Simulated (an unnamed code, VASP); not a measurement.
# CdBr2: VASP beside the unnamed code, part 2 of 2

Wanted: the spread between two codes on one cell, functional and k mesh. The cell is generated by rule, not measured, and may not be a known phase. Of the first pair: The structure shown is the start of the unnamed-code relaxation below; VASP solves that cell, so the two are compared at the walk's first step.

VASP 6.6.1 and the unnamed code.

So far: Starting point; the unnamed code: relaxation, PBE with D3(BJ); VASP: single point, PBE with D3(BJ), start cell, pair 1.

## 3. VASP: single point, PBE with D3(BJ), start cell, pair 1 (continued)

Level of this step: VASP Kohn-Sham DFT of a periodic cell, PBE with D3(BJ), VASP PAW PBE potentials, recommended; plane waves and PAW (Br, Cd); invented cell (VASP).

Numbers of over 12 decimals in the logs are rounded to 6 here.

From OUTCAR (step 3):

```text
 ion  position               nearest neighbor table
   1  0.333  0.667  0.000-   3 2.86   3 2.86   3 2.86
   2  0.667  0.333  0.494-   3 2.86   3 2.86   3 2.86
   3  0.000  0.000  0.247-   2 2.86   1 2.86   2 2.86   1 2.86   2 2.86   1 2.86

----------------------------------------------------------------------------------------

  volume of cell :      93.9690

  direct lattice vectors                    reciprocal lattice vectors
     4.160000000  0.000000000  0.000000000     0.240384615  0.138786122  0.000000000
    -2.080000000  3.602665680  0.000000000     0.000000000  0.277572245  0.000000000
     0.000000000  0.000000000  6.270000000     0.000000000  0.000000000  0.159489633

 Following reciprocal coordinates:
            Coordinates               Weight
  0.000000  0.000000  0.000000      1.000000
  0.166667 -0.000000  0.000000      6.000000
  0.333333 -0.000000  0.000000      6.000000
  0.500000 -0.000000  0.000000      3.000000
  0.166667  0.166667  0.000000      6.000000
  0.333333  0.166667  0.000000     12.000000
  0.333333  0.333333  0.000000      2.000000
  0.000000  0.000000  0.250000      2.000000
  0.166667 -0.000000  0.250000      6.000000
  0.000000  0.166667  0.250000      6.000000
  0.333333 -0.000000  0.250000      6.000000
  0.000000  0.333333  0.250000      6.000000
  0.500000 -0.000000  0.250000      6.000000
  0.166667  0.166667  0.250000     12.000000
[...]
16       6.3532      0.00000
     17       7.5269      0.00000
     18       7.9499      0.00000
     19       9.0012      0.00000
     20       9.8758      0.00000

 k-point    15 :       0.3333    0.1667    0.2500
  band No.  band energies     occupation
      1     -13.8786      2.00000
      2     -13.7849      2.00000
      3      -7.5756      2.00000
      4      -7.5050      2.00000
      5      -7.4331      2.00000
      6      -7.3932      2.00000
      7      -7.3656      2.00000
      8      -3.9939      2.00000
      9      -2.8880      2.00000
     10      -2.5569      2.00000
     11      -1.8554      2.00000
     12      -1.4204      2.00000
     13      -0.9204      2.00000
     14       3.0544      0.00000
     15       6.0748      0.00000
     16       6.9419      0.00000
     17       7.7077      0.00000
     18       8.1413      0.00000
     19       8.8812      0.00000
     20       9.6433      0.00000

 k-point    16 :      -0.1667    0.5000    0.2500
  band No.  band energies     occupation
      1     -13.8616      2.00000
      2     -13.8027      2.00000
      3      -7.5765      2.00000
      4      -7.5032      2.00000
      5      -7.4290      2.00000
      6      -7.3907      2.00000
      7      -7.3660      2.00000
      8      -3.9246      2.00000
      9      -3.1207      2.00000
     10      -2.3718      2.00000
     11      -2.0435      2.00000
     12      -1.2843      2.00000
     13      -0.8883      2.00000
     14       3.1910      0.00000
     15       5.7530      0.00000
     16       7.2600      0.00000
     17       7.5387      0.00000
     18       7.7452      0.00000
     19       8.9192      0.00000
     20      10.0520      0.00000

 k-point    17 :       0.3333    0.3333    0.2500
  band No.  band energies     occupation
      1     -13.8079      2.00000
      2     -13.8079      2.00000
      3      -7.4949      2.00000
      4      -7.4949      2.00000
      5      -7.4123      2.00000
      6      -7.4123      2.00000
      7      -7.3995      2.00000
      8      -3.9486      2.00000
      9      -2.8125      2.00000
     10      -2.8125      2.00000
     11      -2.3868      2.00000
     12      -1.1381      2.00000
     13      -1.1381      2.00000
     14       3.3069      0.00000
     15       6.7255      0.00000
     16       6.7255      0.00000
     17       7.6493      0.00000
     18       8.2927      0.00000
     19       9.2611      0.00000
     20       9.2611      0.00000

------------------------ aborting loop because EDIFF is reached ----------------------------------------

 Edisp (eV)   -0.75841

 E8    (eV) :    -0.3143

  FORCE on cell =-STRESS in cart. coord.  units (eV):
  Direction    XX          YY          ZZ          XY          YZ          ZX
  --------------------------------------------------------------------------------------
  augment    19.82127    19.82126    19.51214    -0.00001     0.00000    -0.00000
  -------------------------------------------------------------------------------------
  Total      -1.59636    -1.59636    -0.79057    -0.00000     0.00000     0.00000
  in kB     -27.21805   -27.21805   -13.47934    -0.00000     0.00000     0.00000
  external pressure =      -22.64 kB  Pullay stress =        0.00 kB

 VOLUME and BASIS-vectors are now :
 -----------------------------------------------------------------------------
  energy-cutoff  :      520.00
  volume of cell :       93.97
      direct lattice vectors                 reciprocal lattice vectors
     4.160000000  0.000000000  0.000000000     0.240384615  0.138786122  0.000000000
    -2.080000000  3.602665680  0.000000000     0.000000000  0.277572245  0.000000000
     0.000000000  0.000000000  6.270000000     0.000000000  0.000000000  0.159489633

 POSITION                                       TOTAL-FORCE (eV/Angst)
 -----------------------------------------------------------------------------------
     -0.00000      2.40178      0.00000        -0.000000      0.000000      0.193395
      2.08000      1.20089      3.10000         0.000000     -0.000000     -0.193395
      0.00000      0.00000      1.55000         0.000000      0.000000      0.000000
 -----------------------------------------------------------------------------------
    total drift:                                0.000000      0.000000      0.000031

  FREE ENERGIE OF THE ION-ELECTRON SYSTEM (eV)
  ---------------------------------------------------
  free  energy   TOTEN  =        -7.3863486174 eV

  energy  without entropy=       -7.3863486174  energy(sigma->0) =       -7.38634862

[... 7 further parts left out ...]
```

The run ends at a pressure of -2.26 GPa, with forces up to 0.19 eV/Å.

## 4. Comparison

Known differences besides the potentials themselves: fixed occupations in the unnamed code, narrow Gaussian smearing in VASP; the data sets hold 34 valence electrons in the unnamed code (on its default PAW (the set named soft_2) files) and 26 in VASP; the cutoff is 420 eV in the unnamed code and 520 eV in VASP. Total energies have different zeros and are not compared.

Forces (eV/Å; atoms numbered as in POSCAR):

| atom | unnamed code x, y, z | VASP x, y, z |
| --- | --- | --- |
| Br1 | 0.000, 0.000, 0.218 | 0.000, 0.000, 0.193 |
| Br2 | 0.000, 0.000, -0.218 | 0.000, 0.000, -0.193 |
| Cd3 | 0.000, 0.000, 0.000 | 0.000, 0.000, 0.000 |

The forces differ by 11 meV/Å r.m.s., which is 12.6 % of the r.m.s. force of 0.091 eV/Å (both taken over all components).

## 5. The unnamed code: relaxation, PBE with D3(BJ)

This run makes the geometry at which the two programs are then compared. The cell compared in this pair holds 90.61 Å³, against 93.97 Å³ for the pair before.

The structure compared here is the end of the unnamed-code relaxation.

This is the run of step 2 again, met here at its other cell.

## 6. VASP: single point, PBE with D3(BJ), cell relaxed in part, pair 2

The same cell, functional and mesh now go to VASP, with its own data sets.

The input, INCAR:

```
SYSTEM = CdBr2
PREC = Accurate
ENCUT = 520
EDIFF = 1E-7
ISMEAR = 0
SIGMA = 0.01
LREAL = .FALSE.
LASPH = .TRUE.
NELM = 100
ALGO = Normal
ISIF = 2
LWAVE = .FALSE.
LCHARG = .FALSE.
GGA = PE
IVDW = 12
NBANDS = 20
```

The input, POSCAR:

```
CdBr2
1.0
    4.1600000000      0.0000000000      0.0000000000
   -2.0800000000      3.6026656797      0.0000000000
    0.0000000000      0.0000000000      6.0461342778
Br Cd
2 1
Direct
    0.3333333333      0.6666666667     -0.0003210735
    0.6666666667      0.3333333333      0.4947389363
    0.0000000000      0.0000000000      0.2472089314
```

The input, KPOINTS:

```
Automatic mesh
0
G
  6 6 4
  0 0 0
```

The projector-augmented-wave data sets are Br and Cd (PBE family, release 64).

Run with:

```console
$ mpirun -np 1 vasp_std > vasp.out
```

Output:

```text
[... set-up lines as in an earlier step ...]
 entering main loop
N       E                     dE             d eps       ncg     rms          rms(c)
DAV:   1     0.174905195086E+03    0.17491E+03   -0.11966E+04   960   0.114E+03
DAV:   2     0.416059537737E+01   -0.17074E+03   -0.16464E+03  1120   0.265E+02
DAV:   3    -0.703854816342E+01   -0.11199E+02   -0.11157E+02  1140   0.681E+01
DAV:   4    -0.712974901356E+01   -0.91201E-01   -0.91181E-01  1100   0.651E+00
[...]
DAV:  12    -0.661168650628E+01   -0.33796E-05   -0.10283E-05  1048   0.250E-02    0.713E-03
DAV:  13    -0.661168631195E+01    0.19433E-06   -0.16026E-06  1116   0.116E-02    0.235E-03
DAV:  14    -0.661168635455E+01   -0.42599E-07   -0.38829E-07  1052   0.577E-03
   1 F= -.73990799E+01 E0= -.73990799E+01  d E =-.313600E-18
```

Parts of OUTCAR (step 6):

```text
 Edisp (eV)   -0.78739

 POSITION                                       TOTAL-FORCE (eV/Angst)
 -----------------------------------------------------------------------------------
     -0.00000      2.40178      6.04419        -0.000000     -0.000000     -0.025813
      2.08000      1.20089      2.99126         0.000000      0.000000      0.025813
      0.00000      0.00000      1.49466         0.000000      0.000000      0.000000
 -----------------------------------------------------------------------------------
    total drift:                                0.000000     -0.000000     -0.000015

  FREE ENERGIE OF THE ION-ELECTRON SYSTEM (eV)
  ---------------------------------------------------
  free  energy   TOTEN  =        -7.3990799350 eV

  energy  without entropy=       -7.3990799350  energy(sigma->0) =       -7.39907993
```

The run ends at a pressure of -1.22 GPa, with forces up to 0.026 eV/Å.

## 7. Comparison

What differs besides the data sets and the points named for the pairs above, as far as they apply: the data sets hold 34 valence electrons in the unnamed code (on its default PAW (the set named soft_2) files) and 26 in VASP; the unnamed code's pressure holds a Pulay correction, VASP's none. Total energies have different zeros and are not compared.

Both answers:

| quantity | unnamed code | VASP | difference |
| --- | --- | --- | --- |
| pressure (GPa) | -1.39 | -1.22 | -0.17 |
| gap on the k mesh (eV) | 2.436 | 2.423 | +0.012 |

The largest component of a force difference here is 27 meV/Å. A gap on the mesh is an upper bound, since the band edges may lie between its points.

## 8. Summary of results

```
r.m.s. force difference (single point, PBE with D3(BJ), start cell, pair 1)           : 11 meV/Å
r.m.s. force difference (single point, PBE with D3(BJ), cell relaxed in part, pair 2) : 13 meV/Å
```

The r.m.s. force difference is 13 meV/Å (single point, PBE with D3(BJ), cell relaxed in part, pair 2), beyond the 12 meV/Å picked in this series as the mark of a large difference. The data sets hold unlike numbers of valence electrons (34 in the unnamed code and 26 in VASP), so part of the differences may come from the potentials. What causes the difference of the single point, PBE with D3(BJ), cell relaxed in part, pair 2 pair stays open here. Such differences can come from data sets, numerical settings and the points named under the comparisons, not from the functional's error against experiment.

[Lines on the potential files, build, host, timing and source positions are cut from VASP's logs without a mark.]

[Logs are printed without paths, hosts, clocks, repeated set-up lines and the standing remarks that a program may print on its own settings, such as how far it seeks lower states.]

[Hosts, paths, dates, database ids (printed as entryN), source tags and the programs' standing remarks are cut or masked in the printed files.]

[VASP runs that did not converge can be left out without a line of their own.]
